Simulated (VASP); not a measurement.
Level of theory: PBEsol GGA, VASP's PBE PAW potentials (set 64) (plane waves; VASP).

The input files of a VASP run:

File POSCAR:
```
AgCl
1.0
  0.0000000000   2.4934673290   2.4934673290
  2.4934673290   0.0000000000   2.4934673290
  2.4934673290   2.4934673290   0.0000000000
Ag Cl
1 1
Cart
  2.4934673290   2.4934673290   4.9869346580
  2.4934673290   2.4934673290   2.4934673290
```

### INCAR
```
SYSTEM=AgCl
PREC=Accurate; ENCUT=500; LREAL=.FALSE.
LASPH=.TRUE.
EDIFF=1E-6; NELM=100; ALGO=Normal
LMAXMIX=4
ISMEAR=0; SIGMA=0.05
GGA=PS
IBRION=2; NSW=40; ISIF=3
EDIFFG=-0.02; PSTRESS=300
LWAVE=.FALSE.; LCHARG=.FALSE.
```

File KPOINTS:
```
Automatic
0
G
 9 9 9
0 0 0
```

POTCAR, in this order: Ag Cl (PBE.64 set). Program: vasp_std.

Output of the run:

**OSZICAR**
```
       N       E                     dE             d eps       ncg     rms          rms(c)
DAV:   1     0.108535601523E+03    0.10854E+03   -0.90460E+03   910   0.126E+03
DAV:   2    -0.184518463660E+01   -0.11038E+03   -0.10471E+03  1075   0.275E+02
DAV:   3    -0.555642058820E+01   -0.37112E+01   -0.37011E+01  1055   0.545E+01
DAV:   4    -0.558190232384E+01   -0.25482E-01   -0.25476E-01  1070   0.511E+00
DAV:   5    -0.558219247580E+01   -0.29015E-03   -0.29015E-03  1070   0.532E-01    0.162E+01
DAV:   6    -0.540013670214E+01    0.18206E+00   -0.43869E-01   975   0.101E+01    0.103E+01
DAV:   7    -0.539188283795E+01    0.82539E-02   -0.10160E-01   965   0.267E+00    0.271E+00
DAV:   8    -0.538979834470E+01    0.20845E-02   -0.41294E-03   980   0.844E-01    0.382E-01
DAV:   9    -0.538963164577E+01    0.16670E-03   -0.12724E-03   995   0.352E-01    0.716E-02
DAV:  10    -0.538963634740E+01   -0.47016E-05   -0.10226E-05  1075   0.405E-02    0.343E-02
DAV:  11    -0.538964070122E+01   -0.43538E-05   -0.33608E-06   970   0.215E-02    0.557E-03
DAV:  12    -0.538964093027E+01   -0.22904E-06   -0.27428E-07   530   0.691E-03
   1 F= 0.41602062E+00 E0= 0.41602062E+00  d E =0.416021E+00
```

OUTCAR:
```
------------------------ aborting loop because EDIFF is reached ----------------------------------------
  FORCE on cell =-STRESS in cart. coord.  units (eV):
  Direction    XX          YY          ZZ          XY          YZ          ZX
  --------------------------------------------------------------------------------------
  Total        5.8030793      5.8030793      5.8030793     -0.0000000     -0.0000000     -0.0000000
  in kB      299.8665671    299.8665671    299.8665671     -0.0000000     -0.0000000     -0.0000000
  external PRESSURE =      -0.1334329 kB  Pullay stress =     300.0000000 kB
  volume of cell :       31.01
      direct lattice vectors                 reciprocal lattice vectors
     0.000000000  2.493467329  2.493467329    -0.200523983  0.200523983  0.200523983
     2.493467329  0.000000000  2.493467329     0.200523983 -0.200523983  0.200523983
     2.493467329  2.493467329  0.000000000     0.200523983  0.200523983 -0.200523983
  FREE ENERGIE OF THE ION-ELECTRON SYSTEM (eV)
  ---------------------------------------------------
  free  energy   TOTEN  =        -5.3896409303 eV

  energy  without entropy=       -5.3896409303  energy(sigma->0) =       -5.38964093
  enthalpy is  TOTEN    =         0.4160206222 eV   P V=        5.8056615525

 reached required accuracy - stopping structural energy minimisation
```
(Selected blocks of OUTCAR.)

The compound is AgCl, held by symmetry in the rock salt structure, which real AgCl leaves for other phases well below this pressure. It was relaxed first under an external pressure of 30 GPa.
